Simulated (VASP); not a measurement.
A 71-atom supercell of GaN (wurtzite) holds C on the N site with a neighbouring Ga vacancy in charge state +1. It is relaxed twice, with the total moment held at 1 and at 3 μB. These are PBE GGA, VASP's PBE PAW potentials (set 64) (plane waves; VASP) values and carry that method's errors. Numerical set-up: PREC = Normal, LREAL = Auto, ISYM = 0, NELECT = 283.0, EDIFF = 1E-5, 400 eV cut-off, 1×1×1 Γ-centred mesh, Gaussian smearing of 0.050 eV, potentials Ga N C.

The cell is charged, with a uniform compensating background. The supercell is sampled at Γ alone, which is coarse: total energies, pressure and levels can be off, energies of defects by several tenths of an eV.

Which spin state lies lower, and by how much?

The state with 1 μB lies lower, by 0.12 eV.

The cell is a supercell with a defect, built from GaN (wurtzite).
